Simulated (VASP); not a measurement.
**Band-edge properties of AsP (F-43m)**

Wanted: where the band edges of AsP lie, how heavy the carriers are and how strain moves the gap. The cell is generated by rule, not measured, and may not be a known phase.

Program: VASP 6.6.1. Level of theory: PBEsol; plane waves and PAW (As, P), in the first sound run; inputs show where later runs differ. Results are calculated unless marked as measured.

The structure was built from a prototype and need not be the compound's stable phase.

### 1. Set-up

It takes space group F-43m (No. 216, cubic). The conventional cell has a = 5.289 Å, b = 5.289 Å, c = 5.289 Å, α = 90.00°, β = 90.00°, γ = 90.00°. As has 4 P at 2.29 Å nearest. P has 4 As at 2.29 Å nearest. Farther neighbours are not listed.

As a file:

```cif
data_structure
_symmetry_space_group_name_H-M 'P 1'
_symmetry_Int_Tables_number 1
_cell_length_a 3.7395
_cell_length_b 3.7395
_cell_length_c 3.7395
_cell_angle_alpha 60.000
_cell_angle_beta 60.000
_cell_angle_gamma 60.000
_cell_volume 36.98
loop_
_atom_site_label
_atom_site_type_symbol
_atom_site_fract_x
_atom_site_fract_y
_atom_site_fract_z
_atom_site_occupancy
As1 As 0.00000 0.00000 0.00000 1
P2 P 0.25000 0.25000 0.25000 1
```

### 2. Relaxation of the atoms

The cell is kept as given; the atoms are relaxed first, so that no residual force shifts the band edges.

INCAR

```
SYSTEM = AsP
PREC = Accurate
ENCUT = 400
EDIFF = 1E-06
NELM = 100
ISMEAR = 0
SIGMA = 0.02
LREAL = .FALSE.
ALGO = Normal
GGA = PS
NBANDS = 11
LORBIT = 11
LWAVE = .FALSE.
LCHARG = .FALSE.
KPAR = 4
IBRION = 2
NSW = 40
ISIF = 2
EDIFFG = -0.005
```

POSCAR

```
AsP
1.0
    0.0000000000      2.6442600000      2.6442600000
    2.6442600000      0.0000000000      2.6442600000
    2.6442600000      2.6442600000      0.0000000000
As P
1 1
Direct
    0.0000000000      0.0000000000      0.0000000000
    0.2500000000      0.2500000000      0.2500000000
```

KPOINTS

```
Automatic mesh
0
Gamma
10 10 10
0 0 0
```

The projector-augmented-wave data sets are As and P (PBE family, release 64).

The run is started by

```console
mpirun -np 4 vasp_std
```

Output:

```text
[banner, memory and clock lines left out]
running    4 mpi-ranks, on    1 nodes
 distrk:  each k-point on    1 cores,    4 groups
 distr:  one band on    1 cores,    1 groups

 POSCAR found type information on POSCAR AsP
 POSCAR found :  2 types and       2 ions
|                                                                             |
|               ----> ADVICE to this user running VASP <----                  |
|                                                                             |
|     You enforced a specific xc type in the INCAR file but a different       |
|     [... a line on the potential file left out ...]
|     I HOPE YOU KNOW WHAT YOU ARE DOING!                                     |
|                                                                             |

 LDA part: xc-table for (Slater+PW92), standard interpolation
 POSCAR, INCAR and KPOINTS ok, starting setup
 FFT: planning ... GRIDC
 FFT: planning ... GRID_SOFT
 FFT: planning ... GRID
 WAVECAR not read
 entering main loop
       N       E                     dE             d eps       ncg     rms          rms(c)
DAV:   1     0.181901769102E+02    0.18190E+02   -0.38900E+03  1034   0.632E+02
DAV:   2    -0.849274670407E+01   -0.26683E+02   -0.25746E+02  1429   0.110E+02
DAV:   3    -0.938598549901E+01   -0.89324E+00   -0.89047E+00  1333   0.184E+01
DAV:   4    -0.939109820651E+01   -0.51127E-02   -0.51117E-02  1181   0.170E+00
DAV:   5    -0.939114431548E+01   -0.46109E-04   -0.46108E-04  1323   0.154E-01    0.782E+00
DAV:   6    -0.931065816209E+01    0.80486E-01   -0.88163E-02  1177   0.135E+00    0.466E+00
DAV:   7    -0.928341964317E+01    0.27239E-01   -0.56923E-02  1238   0.124E+00    0.536E-01
DAV:   8    -0.928264047651E+01    0.77917E-03   -0.43451E-03  1138   0.369E-01    0.110E-01
DAV:   9    -0.928261764493E+01    0.22832E-04   -0.30535E-04  1211   0.112E-01    0.473E-02
DAV:  10    -0.928261310703E+01    0.45379E-05   -0.19007E-05  1209   0.215E-02    0.789E-03
DAV:  11    -0.928261320092E+01   -0.93888E-07   -0.13858E-06   721   0.842E-03
   1 F= -.92826132E+01 E0= -.92824099E+01  d E =-.928261E+01
 curvature:   0.00 expect dE= 0.000E+00 dE for cont linesearch  0.000E+00
 trial: gam= 0.00000 g(F)=  0.337E-46 g(S)=  0.000E+00 ort = 0.000E+00 (trialstep = 0.100E+01)
 search vector abs. value=  0.100E-09
 reached required accuracy - stopping structural energy minimisation
```

Wall time 3.6 s (4 MPI ranks of Intel Xeon Platinum 8488C (Sapphire Rapids), shared host); peak memory 0.55 GiB; 12 s of CPU time.

Lines that name or quote the potential files are left out of all logs, and their timing lines are given in words.

Parts of OUTCAR (step 2):

```text
ion  position               nearest neighbor table
   1  0.000  0.000  0.000-   2 2.29   2 2.29   2 2.29   2 2.29
   2  0.250  0.250  0.250-   1 2.29   1 2.29   1 2.29   1 2.29

  LATTYP: Found a face centered cubic cell.
 ALAT       =     5.2885200000

 Subroutine GETGRP returns: Found 24 space group operations
 (whereof 24 operations were pure point group operations)

The static configuration has the point symmetry T_d .

 Found     47 irreducible k-points:

   k-points           NKPTS =     47   k-points in BZ     NKDIM =     47   number of bands    NBANDS=     11

   dimension x,y,z NGX =    24 NGY =   24 NGZ =   24
   dimension x,y,z NGXF=    48 NGYF=   48 NGZF=   48

   ENCUT  =  400.0 eV  29.40 Ry    5.42 a.u.   6.10  6.10  6.10*2*pi/ulx,y,z

   NELECT =      10.0000    total number of electrons

 k-points in reciprocal lattice and weights: Automatic mesh
   0.00000000  0.00000000  0.00000000       0.001
   0.10000000  0.00000000  0.00000000       0.008
   0.20000000  0.00000000  0.00000000       0.008
   0.30000000  0.00000000  0.00000000       0.008
   0.40000000  0.00000000  0.00000000       0.008
   0.50000000  0.00000000  0.00000000       0.004
   0.10000000  0.10000000  0.00000000       0.006
   0.20000000  0.10000000  0.00000000       0.024
   0.30000000  0.10000000  0.00000000       0.024
[...]
-0.30000000  0.40000000  0.20000000       0.024
  -0.30000000  0.50000000  0.20000000       0.012

 average (electrostatic) potential at core
       1 -48.4452       2 -82.6064

 E-fermi :   7.1209

 k-point     1 :       0.0000    0.0000    0.0000
  band No.  band energies     occupation
      1      -9.5135      2.00000
      2       3.9262      2.00000
      3       3.9262      2.00000
      4       3.9262      2.00000
      5       4.4247      2.00000
      6       7.1962      0.00000
      7       7.1962      0.00000
      8       7.1962      0.00000
      9      12.7427      0.00000
     10      14.4056      0.00000
    ...

 k-point     2 :       0.1000    0.0000    0.0000
  band No.  band energies     occupation
      1      -9.3828      2.00000
      2       2.1566      2.00000
      3       3.7309      2.00000
      4       3.7309      2.00000
      5       5.4690      2.00000
      6       7.4814      0.00000
      7       7.4814      0.00000
      8       7.7128      0.00000
      9      13.3129      0.00000
     10      13.9746      0.00000
    ...

 k-point     3 :       0.2000    0.0000    0.0000
  band No.  band energies     occupation
      1      -8.9992      2.00000
      2       0.1317      2.00000
      3       3.3310      2.00000
      4       3.3310      2.00000
      5       5.4433      2.00000
      6       8.0496      0.00000
      7       8.0496      0.00000
      8       9.3750      0.00000
      9      13.5601      0.00000
     10      13.5601      0.00000
    ...

  Total        4.7306809      4.7306809      4.7306809      0.0000000      0.0000000      0.0000000
  in kB      204.9706968    204.9706968    204.9706968      0.0000000      0.0000000      0.0000000
  external PRESSURE =     204.9706968 kB  Pullay stress =       0.0000000 kB

  energy-cutoff  :      400.00
  volume of cell :       36.98
      direct lattice vectors                 reciprocal lattice vectors
     0.000000000  2.644260000  2.644260000    -0.189088819  0.189088819  0.189088819
     2.644260000  0.000000000  2.644260000     0.189088819 -0.189088819  0.189088819
     2.644260000  2.644260000  0.000000000     0.189088819  0.189088819 -0.189088819

 POSITION                                       TOTAL-FORCE (eV/Angst)
 -----------------------------------------------------------------------------------
      0.00000      0.00000      0.00000        -0.000000     -0.000000     -0.000000
      1.32213      1.32213      1.32213         0.000000      0.000000      0.000000
 -----------------------------------------------------------------------------------
    total drift:                               -0.000001     -0.000001     -0.000001

  FREE ENERGIE OF THE ION-ELECTRON SYSTEM (eV)
  ---------------------------------------------------
  free  energy   TOTEN  =        -9.2826132009 eV

  energy  without entropy=       -9.2822066626  energy(sigma->0) =       -9.28240993

 reached required accuracy - stopping structural energy minimisation

 total charge
# of ion       s       p       d       tot
------------------------------------------
    1        1.313   1.427   0.120   2.861
    2        1.113   1.371   0.000   2.484
--------------------------------------------------
tot          2.427   2.799   0.120   5.345

[... 3 further parts left out ...]
```

CONTCAR:

```
AsP
   1.00000000000000
     0.0000000000000000    2.6442600000000001    2.6442600000000001
     2.6442600000000001    0.0000000000000000    2.6442600000000001
     2.6442600000000001    2.6442600000000001    0.0000000000000000
  As              P
     1     1
Direct
     0.0000000000000000    0.0000000000000000    0.0000000000000000
     0.2500000000000000    0.2500000000000000    0.2500000000000000
```

The PAW data sets were made with PBE, which is usual practice but a small mismatch for other functionals. The run keeps the 24 symmetry operations of its start, so it cannot find a distortion of lower symmetry.

The forces vanish from the start, and no atom moves.

Numbers from this step:

```yaml
scf_cycles: 11
electrons: 10
bands: 11
irreducible_k_points: 47
symmetry_operations: 24
free_energy_toten: -9.283 eV
energy_at_zero_smearing: -9.282 eV
fermi_energy: 7.121 eV
pressure: 20.50 GPa
metallic: yes
```

### 3. Bands on a dense mesh

A dense even mesh and a path are solved together, since either alone can miss a band edge.

Edit INCAR of step 2 so:

```diff
@@ -10,3 +10,3 @@
 GGA = PS
-NBANDS = 11
+NBANDS = 17
 LORBIT = 11
@@ -15,5 +15,2 @@
 KPAR = 4
-IBRION = 2
-NSW = 40
 ISIF = 2
-EDIFFG = -0.005
```

POSCAR is that of step 2.

KPOINTS

```
Automatic mesh
0
Gamma
14 14 14
0 0 0
```

KPOINTS_OPT

```
Line mode
24
Line-mode
Reciprocal
  0.00000000   0.00000000   0.00000000 GAMMA
  0.50000000   0.00000000   0.50000000 X

  0.50000000   0.00000000   0.50000000 X
  0.50000000   0.25000000   0.75000000 W

  0.50000000   0.25000000   0.75000000 W
  0.37500000   0.37500000   0.75000000 K

  0.37500000   0.37500000   0.75000000 K
  0.00000000   0.00000000   0.00000000 GAMMA

  0.00000000   0.00000000   0.00000000 GAMMA
  0.50000000   0.50000000   0.50000000 L

  0.50000000   0.50000000   0.50000000 L
  0.62500000   0.25000000   0.62500000 U

  0.62500000   0.25000000   0.62500000 U
  0.50000000   0.25000000   0.75000000 W

  0.50000000   0.25000000   0.75000000 W
  0.50000000   0.50000000   0.50000000 L

  0.50000000   0.50000000   0.50000000 L
  0.37500000   0.37500000   0.75000000 K

  0.62500000   0.25000000   0.62500000 U
  0.50000000   0.00000000   0.50000000 X
```

The run is started by

```console
mpirun -np 4 vasp_std
```

Output:

```text
[banner, memory and clock lines left out]
running    4 mpi-ranks, on    1 nodes
 distrk:  each k-point on    1 cores,    4 groups
 distr:  one band on    1 cores,    1 groups

 POSCAR found type information on POSCAR AsP
 POSCAR found :  2 types and       2 ions
 [... a notice as in an earlier step ...]

 LDA part: xc-table for (Slater+PW92), standard interpolation
 POSCAR, INCAR and KPOINTS ok, starting setup
 FFT: planning ... GRIDC
 FFT: planning ... GRID_SOFT
 FFT: planning ... GRID
 WAVECAR not read
 entering main loop
       N       E                     dE             d eps       ncg     rms          rms(c)
DAV:   1     0.171597791247E+02    0.17160E+02   -0.36727E+03  3536   0.410E+02
DAV:   2    -0.852465717427E+01   -0.25684E+02   -0.24632E+02  4779   0.882E+01
DAV:   3    -0.937618142970E+01   -0.85152E+00   -0.84794E+00  4342   0.134E+01
DAV:   4    -0.937965424473E+01   -0.34728E-02   -0.34724E-02  4638   0.105E+00
DAV:   5    -0.937967165819E+01   -0.17413E-04   -0.17413E-04  4344   0.749E-02    0.786E+00
DAV:   6    -0.929858939139E+01    0.81082E-01   -0.67188E-02  4443   0.874E-01    0.466E+00
DAV:   7    -0.927119584049E+01    0.27394E-01   -0.42442E-02  4502   0.827E-01    0.537E-01
DAV:   8    -0.927047526878E+01    0.72057E-03   -0.37845E-03  4184   0.256E-01    0.122E-01
DAV:   9    -0.927044522872E+01    0.30040E-04   -0.25386E-04  4363   0.712E-02    0.359E-02
DAV:  10    -0.927043605896E+01    0.91698E-05   -0.24832E-05  4215   0.173E-02    0.104E-02
DAV:  11    -0.927043607471E+01   -0.15755E-07   -0.22119E-06  4072   0.670E-03
   1 F= -.92704361E+01 E0= -.92702607E+01  d E =-.350668E-03
 Start KPOINTS_OPT (optional k-point list driver)
k-point batch [1-104\240]
       N       E                     dE             ncg
DAV:   1     0.270344676687E+04   -0.22708E+05     3536
DAV:   2     0.828455383846E+02   -0.26206E+04     4703
DAV:   3    -0.551570668566E+01   -0.88361E+02     4364
DAV:   4    -0.586148352956E+01   -0.34578E+00     4876
DAV:   5    -0.586314363350E+01   -0.16601E-02     4355
DAV:   6    -0.586315517765E+01   -0.11544E-04     4765
DAV:   7    -0.586315526965E+01   -0.91995E-07     3636
[...]
k-point batch [209-240\240]
       N       E                     dE             ncg
DAV:   1     0.239143264749E+05   -0.10938E+05     1088
DAV:   2     0.231396484629E+05   -0.77468E+03     1469
DAV:   3     0.231158738449E+05   -0.23775E+02     1344
DAV:   4     0.231157711503E+05   -0.10269E+00     1424
DAV:   5     0.231157705946E+05   -0.55576E-03     1327
DAV:   6     0.231157705903E+05   -0.42661E-05     1336
DAV:   7     0.231157705903E+05   -0.35390E-07     1153
```

Elapsed: 17 s, on 4 MPI ranks; peak memory 0.74 GiB.

Parts of OUTCAR (step 3):

```text
The static configuration has the point symmetry T_d .

 Found    104 irreducible k-points:

   k-points           NKPTS =    104   k-points in BZ     NKDIM =    104   number of bands    NBANDS=     17

   NELECT =      10.0000    total number of electrons

 E-fermi :   7.3161

 k-point     1 :       0.0000    0.0000    0.0000
  band No.  band energies     occupation
    ...
      4       3.9291      2.00000
      5       4.4285      2.00000
      6       7.1981      2.00000
      7       7.1981      2.00000
      8       7.1981      2.00000
      9      12.7435      0.00000
     10      14.4068      0.00000
     11      14.4068      0.00000
     12      17.4546      0.00000
     13      17.4546      0.00000
    ...

 k-point     2 :       0.0714    0.0000    0.0000
  band No.  band energies     occupation
      1      -9.4438      2.00000
      2       2.7429      2.00000
      3       3.8236      2.00000
      4       3.8236      2.00000
      5       5.2660      2.00000
      6       7.3515      0.01232
      7       7.3515      0.01232
      8       7.4335      0.00000
      9      13.0473      0.00000
     10      14.1511      0.00000
    ...

  Total        4.8003731      4.8003731      4.8003731      0.0000000      0.0000000      0.0000000
  in kB      207.9903162    207.9903162    207.9903162      0.0000000      0.0000000      0.0000000
  external PRESSURE =     207.9903162 kB  Pullay stress =       0.0000000 kB

 POSITION                                       TOTAL-FORCE (eV/Angst)
 -----------------------------------------------------------------------------------
      0.00000      0.00000      0.00000         0.000000      0.000000      0.000000
      1.32213      1.32213      1.32213        -0.000000     -0.000000     -0.000000
 -----------------------------------------------------------------------------------
    total drift:                               -0.000001     -0.000001     -0.000001

  FREE ENERGIE OF THE ION-ELECTRON SYSTEM (eV)
  ---------------------------------------------------
  free  energy   TOTEN  =        -9.2704360747 eV

  energy  without entropy=       -9.2700854063  energy(sigma->0) =       -9.27026074

 total charge
# of ion       s       p       d       tot
------------------------------------------
    1        1.313   1.430   0.119   2.862
    2        1.116   1.369   0.000   2.485
--------------------------------------------------
tot          2.429   2.799   0.119   5.347

[... 6 parts as in an earlier step ...]

[... 6 further parts left out ...]
```

Numbers from this step:

```
bands                   : 17
irreducible k-points    : 104
free energy (TOTEN)     : -9.270 eV
energy at zero smearing : -9.270 eV
Fermi energy            : 7.316 eV
pressure                : 20.80 GPa
```

The electronic bands at the labelled points (eV, zero at the Fermi level; # counts the bands kept):

```tsv
point	#1	#2	#3	#4	#5	#6	#7	#8
Γ	-3.39	-3.39	-3.39	-2.89	-0.12	-0.12	-0.12	5.43
0.48 of the way	-8.02	-5.17	-5.17	-1.46	0.25	2.88	2.88	4.86
X	-12.40	-6.28	-6.28	-1.78	-1.68	6.92	6.92	9.01
0.48 of the way	-12.36	-6.69	-6.66	-0.71	-0.57	5.24	5.42	8.60
W	-12.30	-7.08	-7.02	1.54	2.12	2.23	2.50	8.41
0.52 of the way	-12.06	-7.37	-6.35	-0.34	1.72	3.66	3.91	7.01
K	-11.97	-7.48	-5.85	-1.33	1.64	4.86	4.86	5.85
0.52 of the way	-8.51	-5.93	-4.12	-0.72	1.10	1.29	2.75	5.27
Γ	-3.39	-3.39	-3.39	-2.89	-0.12	-0.12	-0.12	5.43
0.48 of the way	-7.93	-4.14	-4.14	-2.00	0.93	0.93	2.82	6.27
L	-11.12	-4.69	-4.69	-2.55	1.22	1.22	5.87	8.45
0.52 of the way	-11.21	-6.77	-5.23	-0.95	1.67	2.63	4.66	6.59
U	-11.97	-7.48	-5.85	-1.33	1.64	4.86	4.86	5.85
0.48 of the way	-12.06	-7.37	-6.35	-0.34	1.72	3.66	3.91	7.01
W	-12.30	-7.08	-7.02	1.54	2.12	2.23	2.50	8.41
0.48 of the way	-11.28	-6.97	-5.58	-0.19	1.02	3.34	4.62	5.49
L	-11.12	-4.69	-4.69	-2.55	1.22	1.22	5.87	8.45
0.48 of the way	-11.18	-6.59	-5.16	-0.99	1.48	2.42	4.91	6.72
K	-11.97	-7.48	-5.85	-1.33	1.64	4.86	4.86	5.85
jump to U	-11.97	-7.48	-5.85	-1.33	1.64	4.86	4.86	5.85
0.52 of the way	-12.35	-6.78	-6.18	-1.64	-0.74	6.18	6.28	7.85
X	-12.40	-6.28	-6.28	-1.78	-1.68	6.92	6.92	9.01
```

Of the projections kept (As, P), the largest for each band there; the rest of the weight can lie on other orbitals:

```tsv
point	#1	#2	#3	#4	#5	#6	#7	#8
Γ	As 0.52	As 0.52	As 0.52	As 0.50	As 0.58	As 0.58	As 0.58	As 0.55
X	P 0.81	As 0.52	As 0.52	P 0.52	As 0.64	As 0.54	As 0.54	P 0.80
W	P 0.83	As 0.58	P 0.52	P 0.69	As 0.73	P 0.71	As 0.99	As 0.81
K	P 0.61	As 0.53	As 0.52	As 0.55	As 0.50	As 0.56	As 0.55	As 0.61
Γ	As 0.52	As 0.52	As 0.52	As 0.50	As 0.58	As 0.58	As 0.58	As 0.55
L	As 0.50	As 0.52	As 0.52	As 0.51	As 0.60	As 0.60	P 0.52	P 0.73
```

The electronic bands as a text plot (rows in eV, shown from -8.0 to 6.5 only):

```
    6.2 | *   * *  *    *  *    *   ***   *  *           * **  *
    5.6 |*     *   *     *  * ** ***    ** *  **    ***** *  **
    5.0 |  ***            *  *              *  *     *
    4.4 |     *     *   ***            *      * *   *      * *
    3.8 |              *  *                  ** *   *       *
    3.2 |    *       *    ***         *      *   * * *
    2.6 |             *  * ****             ***   **       **
    2.0 |   *         ***   *  *     *     *    ***   *   ** *
    1.4 |  *         **      ** *      ******  *  ***  ****
    0.7 | *                   **    ***          * * **       *
    0.1 |*  **      *          ******               *
   -0.5 | **  *        *   ***                  *    *         *
   -1.1 |  **  **  *    ***   **            ****      *   ****
   -1.7 | *  ******             *   **     *           *      ***
   -2.3 |                        * *  *****             **
   -2.9 |*                        *
   -3.5 |*                     ******
   -4.1 | *                  ** **   **
   -4.7 | ***               *  *   *   *****           ****
   -5.3 |    *            **                **       *** * **
   -5.9 |     **        **    * *   *      *  **    *     *  ***
   -6.5 |  *    ****   *     * *            *   ** *  *        **
   -7.1 |   *       ****   **        *       *   *****     ** *
   -7.7 |               ***                   ***            *
         Γ       X    W  K        Γ      L     U  W     L   K|U X
```

At 20.8 GPa the cell is away from the equilibrium volume of this level: left free, it would expand.

[end of part 1 of 3]

[Lines on the potential files, build, host, timing and source positions are cut from VASP's logs without a mark.]

[Logs are printed without paths, hosts, clocks, repeated set-up lines and the standing remarks that a program may print on its own settings, such as how far it seeks lower states.]

[Hosts, paths, dates, database ids (printed as entryN), source tags and the programs' standing remarks are cut or masked in the printed files.]

[In band tables of VASP the shares of atoms and orbitals are scaled to a sum of 1 inside the atoms' spheres.]
